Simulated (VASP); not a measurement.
OSZICAR of a VASP run on IrO2 (rutile):

OSZICAR:
```
       N       E                     dE             d eps       ncg     rms          rms(c)
DAV:   1     0.472108092714E+03    0.47211E+03   -0.21606E+04  3000   0.167E+03
DAV:   2     0.894087334477E+01   -0.46317E+03   -0.45405E+03  3068   0.475E+02
DAV:   3    -0.490139649448E+02   -0.57955E+02   -0.56618E+02  4494   0.161E+02
DAV:   4    -0.512399692326E+02   -0.22260E+01   -0.22080E+01  3740   0.311E+01
DAV:   5    -0.513057331152E+02   -0.65764E-01   -0.65685E-01  3999   0.547E+00    0.477E+01
DAV:   6    -0.450226162068E+02    0.62831E+01   -0.46063E+01  4538   0.605E+01    0.222E+01
DAV:   7    -0.443075419865E+02    0.71507E+00   -0.63189E+00  4565   0.295E+01    0.144E+01
DAV:   8    -0.441698038699E+02    0.13774E+00   -0.67128E-01  4713   0.904E+00    0.961E-01
DAV:   9    -0.441660801025E+02    0.37238E-02   -0.30566E-02  3668   0.137E+00    0.517E-01
DAV:  10    -0.441636779210E+02    0.24022E-02   -0.81647E-03  4117   0.108E+00    0.156E-01
DAV:  11    -0.441635486513E+02    0.12927E-03   -0.16620E-03  3598   0.286E-01    0.580E-02
DAV:  12    -0.441635557445E+02   -0.70931E-05   -0.10248E-04  4279   0.137E-01    0.382E-02
DAV:  13    -0.441635568685E+02   -0.11240E-05   -0.17161E-05  3697   0.318E-02    0.700E-03
DAV:  14    -0.441635571940E+02   -0.32551E-06   -0.99860E-07  4098   0.849E-03    0.301E-03
DAV:  15    -0.441635571352E+02    0.58762E-07   -0.26649E-07  2671   0.594E-03
   1 F= -.44163557E+02 E0= -.44163727E+02  d E =-.441636E+02
       N       E                     dE             d eps       ncg     rms          rms(c)
DAV:   1    -0.441723616163E+02   -0.88044E-02   -0.12980E+00  3006   0.887E+00    0.925E-01
DAV:   2    -0.441677587135E+02    0.46029E-02   -0.42658E-02  4023   0.189E+00    0.557E-01
DAV:   3    -0.441643357429E+02    0.34230E-02   -0.50319E-03  3966   0.594E-01    0.165E-01
DAV:   4    -0.441642218351E+02    0.11391E-03   -0.11743E-03  4011   0.274E-01    0.479E-02
DAV:   5    -0.441642178000E+02    0.40351E-05   -0.81093E-05  3656   0.897E-02    0.187E-02
DAV:   6    -0.441642171036E+02    0.69643E-06   -0.74838E-06  4199   0.210E-02    0.619E-03
DAV:   7    -0.441642174280E+02   -0.32439E-06   -0.97290E-07  3531   0.857E-03    0.263E-03
DAV:   8    -0.441642175195E+02   -0.91587E-07   -0.10781E-07  1981   0.310E-03
   2 F= -.44164218E+02 E0= -.44164620E+02  d E =-.660384E-03
       N       E                     dE             d eps       ncg     rms          rms(c)
DAV:   1    -0.441675794020E+02   -0.33620E-02   -0.27126E-01  3002   0.405E+00    0.424E-01
DAV:   2    -0.441666014987E+02    0.97790E-03   -0.89298E-03  4030   0.862E-01    0.256E-01
DAV:   3    -0.441658807658E+02    0.72073E-03   -0.10634E-03  3952   0.274E-01    0.745E-02
DAV:   4    -0.441658603386E+02    0.20427E-04   -0.24742E-04  3961   0.123E-01    0.205E-02
DAV:   5    -0.441658595632E+02    0.77542E-06   -0.16255E-05  3637   0.387E-02    0.805E-03
DAV:   6    -0.441658594629E+02    0.10026E-06   -0.15104E-06  4074   0.951E-03    0.261E-03
DAV:   7    -0.441658595347E+02   -0.71755E-07   -0.12699E-07  1827   0.323E-03
   3 F= -.44165860E+02 E0= -.44166155E+02  d E =-.230240E-02
       N       E                     dE             d eps       ncg     rms          rms(c)
DAV:   1    -0.441662437453E+02   -0.38428E-03   -0.92651E-02  3002   0.238E+00    0.127E-01
DAV:   2    -0.441662279209E+02    0.15824E-04   -0.18683E-03  4054   0.390E-01    0.716E-02
DAV:   3    -0.441661789274E+02    0.48994E-04   -0.63086E-05  3929   0.605E-02    0.341E-02
DAV:   4    -0.441661703709E+02    0.85565E-05   -0.15632E-05  4124   0.320E-02    0.100E-02
DAV:   5    -0.441661703455E+02    0.25406E-07   -0.13904E-06  3926   0.125E-02    0.393E-03
DAV:   6    -0.441661703560E+02   -0.10518E-07   -0.66696E-08  1737   0.257E-03
   4 F= -.44166170E+02 E0= -.44166462E+02  d E =-.310821E-03
       N       E                     dE             d eps       ncg     rms          rms(c)
DAV:   1    -0.441661939537E+02   -0.23608E-04   -0.80790E-03  3002   0.701E-01    0.373E-02
DAV:   2    -0.441661926629E+02    0.12908E-05   -0.16338E-04  4030   0.115E-01    0.209E-02
DAV:   3    -0.441661884247E+02    0.42382E-05   -0.55378E-06  3948   0.179E-02    0.100E-02
DAV:   4    -0.441661877061E+02    0.71866E-06   -0.13445E-06  3966   0.923E-03    0.283E-03
DAV:   5    -0.441661877038E+02    0.22742E-08   -0.95657E-08  1604   0.356E-03
   5 F= -.44166188E+02 E0= -.44166479E+02  d E =-.328169E-03
```

Problem. Which electronic solver shows in the log?

Solution. It is blocked Davidson (ALGO = Normal, or the opening steps of other solvers). The INCAR had ALGO = Normal.

Problem. Can the final energy be trusted as converged?

Solution. The run converged. It stopped with EDIFF = 1E-7, NELM = 100, NSW = 30 and EDIFFG = -0.01 after 5 ionic steps (AM05 GGA, plane waves, VASP's PBE PAW potentials (set 64)).

The compound is IrO2 in the rutile structure. This cell is one point of a volume scan, at 1.03 of the reference volume. Symmetry was kept, so distortions that lower it aren't found.
